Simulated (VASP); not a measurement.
# TiAs (Cmmm) in VASP: electric field gradients with PBE

Aim: the electric field gradients of TiAs with PBE.

Everything below comes from runs of VASP 6.6.1. Logs are shortened: lines on timing, memory, paths and dates and some standing lists are left out, and cuts for length are marked.

### Step 1. The cell of the first run

The structure is orthorhombic, space group Cmmm (No. 65). The conventional cell has a = 3.654 Å, b = 4.856 Å, c = 3.542 Å, α = 90.00°, β = 90.00°, γ = 90.00°. Within 3.4 Å of Ti (site symmetry mmm) lie 8 As at 2.54 to 3.01 Å and 4 Ti at 3.04 Å. As (site symmetry mmm) has 8 Ti at 2.54 to 3.01 Å and 4 As at 3.04 Å within 3.4 Å.

### Step 2. Electric field gradients, PBE

INCAR reads:

```
SYSTEM = TiAs
  ALGO = Normal
  EDIFF = 1E-8
  ENCUT = 400
  GGA = PE
  GGA_COMPAT = .False.
  ISIF = 2
  ISMEAR = -1
  LASPH = .True.
  LCHARG = .False.
  LEFG = .True.
  LREAL = .False.
  LWAVE = .False.
  NBANDS = 16
  NELM = 120
  PREC = Accurate
  SIGMA = 0.05
```

KPOINTS reads:

```
k-points
0
Gamma
  9 9 8
  0 0 0
```

POSCAR reads:

```
TiAs
1.0
    1.8268700000     -2.4281700000      0.0000000000
    1.8268700000      2.4281700000      0.0000000000
    0.0000000000      0.0000000000      3.5422300000
Ti As
1 1
Direct
    0.0000000000      0.0000000000      0.0000000000
    0.5000000000      0.5000000000      0.5000000000
```

Potentials or basis: VASP PAW PBE potentials, release 64 (Ti_sv, As).

On the command line:

```bash
$ cat potpaw_PBE.64/Ti_sv/POTCAR potpaw_PBE.64/As/POTCAR > POTCAR
$ mpirun -np 1 vasp_std > vasp.out
```

OUTCAR:

```text
SYSTEM = TiAs
   EDIFF = 1E-8
   ENCUT = 400
   GGA = PE
   ISIF = 2
   ISMEAR = -1
   LASPH = .True.
   LREAL = .False.
   NELM = 120
   PREC = Accurate

 ion  position               nearest neighbor table
   1  0.000  0.000  0.000-   2 2.54   2 2.54   2 2.54   2 2.54
   2  0.500  0.500  0.500-   1 2.54   1 2.54   1 2.54   1 2.54

  LATTYP: Found a base centered orthorhombic cell.
 ALAT       =     3.6537400000
 B/A-ratio  =     1.3291421940
 C/A-ratio  =     0.9694805870

  Lattice vectors:

 A1 = (   1.8268700000,  -2.4281700000,   0.0000000000)
 A2 = (   1.8268700000,   2.4281700000,   0.0000000000)
 A3 = (   0.0000000000,   0.0000000000,   3.5422300000)

Analysis of symmetry for initial positions (statically):
=====================================================================
 Subroutine PRICEL returns:
 Original cell was already a primitive cell.

 Routine SETGRP: Setting up the symmetry group for a
 base centered orthorhombic supercell.

 Subroutine GETGRP returns: Found  8 space group operations
 (whereof  8 operations were pure point group operations)
 out of a pool of  8 trial point group operations.

The static configuration has the point symmetry D_2h.

Analysis of symmetry for dynamics (positions and initial velocities):
=====================================================================
 Subroutine PRICEL returns:
 Original cell was already a primitive cell.

 Routine SETGRP: Setting up the symmetry group for a
 base centered orthorhombic supercell.

 Subroutine GETGRP returns: Found  8 space group operations
 (whereof  8 operations were pure point group operations)
 out of a pool of  8 trial point group operations.

The dynamic configuration has the point symmetry D_2h.

 Subroutine INISYM returns: Found  8 space group operations
 (whereof  8 operations are pure point group operations),
 and found     1 'primitive' translations

----------------------------------------------------------------------------------------

                                     Primitive cell

  volume of cell :      31.4263

  direct lattice vectors                    reciprocal lattice vectors
     1.826870000 -2.428170000  0.000000000     0.273692162 -0.205916390  0.000000000
     1.826870000  2.428170000  0.000000000     0.273692162  0.205916390  0.000000000
     0.000000000  0.000000000  3.542230000     0.000000000  0.000000000  0.282308038

  length of vectors
     3.038661473  3.038661473  3.542230000     0.342503955  0.342503955  0.282308038

  position of ions in fractional coordinates (direct lattice)
     0.000000000  0.000000000  0.000000000
     0.500000000  0.500000000  0.500000000

  ion indices of the primitive-cell ions
   primitive index   ion index
                 1           1
                 2           2

----------------------------------------------------------------------------------------

 KPOINTS: k-points

Automatic generation of k-mesh.
 Grid dimensions read from file:
 generate k-points for:    9    9    8

 Generating k-lattice:

  Cartesian coordinates                     Fractional coordinates (reciprocal lattice)
     0.030410240 -0.022879599  0.000000000     0.111111111  0.000000000  0.000000000
     0.030410240  0.022879599  0.000000000     0.000000000  0.111111111  0.000000000
     0.000000000  0.000000000  0.035288505     0.000000000  0.000000000  0.125000000

  Length of vectors
     0.038055995  0.038055995  0.035288505

  Shift w.r.t. Gamma in fractional coordinates (k-lattice)
     0.000000000  0.000000000  0.000000000

 Subroutine IBZKPT returns following result:
 ===========================================

 Found    125 irreducible k-points:

 Following reciprocal coordinates:
            Coordinates               Weight
  0.000000  0.000000  0.000000      1.000000
  0.111111  0.000000  0.000000      4.000000
  0.222222  0.000000  0.000000      4.000000
  0.333333  0.000000  0.000000      4.000000
  0.444444  0.000000  0.000000      4.000000
  0.111111  0.111111  0.000000      2.000000
[... 16 lines left out ...]
 -0.333333  0.333333  0.000000      2.000000
  0.444444  0.444444  0.000000      2.000000
 [... further k-points ...]
   k-points           NKPTS =    125   k-points in BZ     NKDIM =    125   number of bands    NBANDS=     16
   number of dos      NEDOS =    301   number of ions     NIONS =      2
   total plane-waves  NPLWV =   9600
   dimension x,y,z NGX =    20 NGY =   20 NGZ =   24
   dimension x,y,z NGXF=    40 NGYF=   40 NGZF=   48
   ions per type =               1   1
   NGX,Y,Z   is equivalent  to a cutoff of  10.94, 10.94, 11.26 a.u.
   NGXF,Y,Z  is equivalent  to a cutoff of  21.88, 21.88, 22.53 a.u.
 SYSTEM =  TiAs
   PREC   = accura    normal or accurate (medium, high low for compatibility)
   ISTART =      0    job   : 0-new  1-cont  2-samecut
   ICHARG =      2    charge: 1-file 2-atom 10-const
   ISPIN  =      1    spin polarized calculation?
   LNONCOLLINEAR =      F non collinear calculations
   LSORBIT =      F    spin-orbit coupling
   LASPH  =      T    aspherical Exc in radial PAW
   ENCUT  =  400.0 eV  29.40 Ry    5.42 a.u.   4.96  4.96  5.78*2*pi/ulx,y,z
   NELM   =    120;   NELMIN=  2; NELMDL= -5     # of ELM steps
   EDIFF  = 0.1E-07   stopping-criterion for ELM
   LREAL  =      F    real-space projection
   EDIFFG = 0.1E-06   stopping-criterion for IOM
   NSW    =      0    number of steps for IOM
   IBRION =     -1    ionic relax: 0-MD 1-quasi-New 2-CG
   NFREE  =      0    steps in history (QN), initial steepest desc. (CG)
   ISIF   =      2    stress and relaxation
   ISYM   =      2    0-nonsym 1-usesym 2-fastsym
   POTIM  = 0.5000    time-step for ionic-motion
   TEBEG  =    0.0;   TEEND  =   0.0 temperature during run
   PSTRESS=    0.0 pullay stress
   NELECT =      17.0000    total number of electrons
   NUPDOWN=      -1.0000    fix difference up-down
   EMIN   =  10.00;   EMAX   =-10.00  energy-range for DOS
   EFERMI =   0.00;   METHOD = LEGACY
   ISMEAR =    -1;   SIGMA  =   0.05  broadening in eV -4-tet -1-fermi 0-gaus
   EFERMI_NEDOS =   21; number of points for ismear=-14 and -15
   IALGO  =     38    algorithm
   IMIX   =      4    mixing-type and parameters
     AMIX     =   0.40;   BMIX     =  1.00
     AMIX_MAG =   1.60;   BMIX_MAG =  1.00
  volume/ion in A,a.u.               =      15.71       106.04
  Fermi-wavevector in a.u.,A,eV,Ry     =   1.333910  2.520725 24.209075  1.779317
  Thomas-Fermi vector in A             =   2.462732
   LORBIT       =      0    0 simple, 1 ext, 2 COOP (PROOUT), +10 PAW based schemes
   GGA     = PE    functional components
   LHFCALC =     F    Hartree Fock is set to
   AEXX    =    0.0000 exact exchange contribution
   IVDW    =     0    specifies the selected vdW correction
   LEPSILON=     F    determine dielectric tensor
   LRPA    =     F    only Hartree local field effects (RPA)
 non-spin polarized calculation
  energy-cutoff  :      400.00
  volume of cell :       31.43
 maximum number of plane-waves:       581
   NGX =  9   NGY =  9   NGZ = 11

 number of electron      17.0000017 magnetization

 Free energy of the ion-electron system (eV)
  ---------------------------------------------------
  ext. energy  EPLUGINS =         0.00000000
  ---------------------------------------------------
  free energy    TOTEN  =       -13.67559303 eV

  energy without entropy =      -13.66323673  energy(sigma->0) =      -13.66941488

 E-fermi :   9.4429     XC(G=0): -11.7660

 val. band max:        9.4378771263   @ k =   0.0000   0.0000   0.2500
 cond. band min:       9.4457830584   @ k =   0.4444   0.3333   0.5000
 fundamental gap:      0.0079059321
 Fermi energy:         9.4428794241

 k-point     1 :       0.0000    0.0000    0.0000
  band No.  band energies     occupation
      1     -47.7510      2.00000
      2     -24.1441      2.00000
      3     -23.9721      2.00000
      4     -23.7759      2.00000
      5      -4.7373      2.00000
      6       7.2061      2.00000
[... 8 lines left out ...]
     15      18.9592      0.00000
     16      19.4545      0.00000

 k-point     2 :       0.1111    0.0000    0.0000
  band No.  band energies     occupation
      1     -47.7477      2.00000
      2     -24.1397      2.00000
      3     -23.9882      2.00000
      4     -23.7917      2.00000
      5      -4.5335      2.00000
      6       7.2119      2.00000
[... 8 lines left out ...]
     15      18.8726      0.00000
     16      20.3134      0.00000
[... 387 lines left out ...]
      5      -2.4594      2.00000
      6       5.0505      2.00000
[... 8 lines left out ...]
     15      17.5712      0.00000
     16      20.3207      0.00000

 k-point    24 :       0.4444    0.4444    0.0000
  band No.  band energies     occupation
      1     -47.7018      2.00000
      2     -24.1176      2.00000
      3     -24.0889      2.00000
      4     -24.0613      2.00000
      5      -1.1473      2.00000
      6       3.6545      2.00000
[... 8 lines left out ...]
     15      17.5428      0.00000
     16      19.8962      0.00000

 [... further k-points ...]
[... 5 lines left out ...]
  --------------------------------------------------------------------------------------
  -------------------------------------------------------------------------------------
  Total        1.2621060      1.3330070      1.2336207     -0.0000000      0.0000000      0.0000000
  in kB       64.3447202     67.9593995     62.8924858     -0.0000000      0.0000000      0.0000000
  external PRESSURE =      65.0655352 kB  Pullay stress =       0.0000000 kB

 VOLUME and BASIS-vectors are now :
 -----------------------------------------------------------------------------
  energy-cutoff  :      400.00
  volume of cell :       31.43
      direct lattice vectors                 reciprocal lattice vectors
     1.826870000 -2.428170000  0.000000000     0.273692162 -0.205916390  0.000000000
     1.826870000  2.428170000  0.000000000     0.273692162  0.205916390  0.000000000
     0.000000000  0.000000000  3.542230000     0.000000000  0.000000000  0.282308038

 POSITION                                       TOTAL-FORCE (eV/Angst)
 -----------------------------------------------------------------------------------
      0.00000      0.00000      0.00000         0.000000      0.000000      0.000000
      1.82687      0.00000      1.77111        -0.000000     -0.000000      0.000000
 -----------------------------------------------------------------------------------
    total drift:                                0.000000      0.000000     -0.000000

  FREE ENERGIE OF THE ION-ELECTRON SYSTEM (eV)
  ---------------------------------------------------
  free  energy   TOTEN  =       -13.6755930342 eV

  energy  without entropy=      -13.6632367292  energy(sigma->0) =      -13.66941488

 Electric field gradients (V/A^2)
---------------------------------------------------------------------
 ion       V_xx      V_yy      V_zz      V_xy      V_xz      V_yz
---------------------------------------------------------------------
   1      -7.608     1.331     6.276    -0.000     0.000     0.000
   2    -109.120   207.788   -98.667    -0.000    -0.000     0.000
---------------------------------------------------------------------

 Electric field gradients after diagonalization (V/A^2)
 (convention: |V_zz| > |V_xx| > |V_yy|)
----------------------------------------------------------------------
 ion       V_xx      V_yy      V_zz     asymmetry (V_yy - V_xx)/ V_zz
----------------------------------------------------------------------
   1       6.276     1.331    -7.608       0.650
   2    -109.120   -98.667   207.788       0.050
----------------------------------------------------------------------

           NMR quadrupolar parameters

 Cq : quadrupolar parameter    Cq=e*Q*V_zz/h
 eta: asymmetry parameters     (V_yy - V_xx)/ V_zz
 Q  : nuclear electric quadrupole moment in mb (millibarn)
----------------------------------------------------------------------
 ion       Cq(MHz)       eta       Q (mb)
----------------------------------------------------------------------
   1      -0.018       0.650       1.000
   2       0.502       0.050       1.000
----------------------------------------------------------------------
```

It took 38 s on 1 thread of Intel Xeon (Emerald Rapids), shared host; peak memory 0.16 GiB.

What came out:

```yaml
Free_energy: -13.6756 eV
Pressure: 6.5 GPa
Band_gap_on_the_k_mesh: zero (an odd number of electrons rules out a gap without spin polarisation)
Largest_electric_field_gradient_by_atom: Ti -7.6; As +207.8 V/Å²
```

Electric field gradients, principal values (V/Å²):
| atom | least | middle | greatest (by size) |
| --- | --- | --- | --- |
| 1 Ti | 1.331 | 6.276 | -7.608 |
| 2 As | -98.667 | -109.120 | 207.788 |

Caveat: the cell stands under pressure; without QUAD_EFG the Cq values of the log hold for a quadrupole moment of 1 mb, not for the nuclei; an odd number of electrons without spin polarisation forces a metal; a magnetic or distorted state may lie lower.
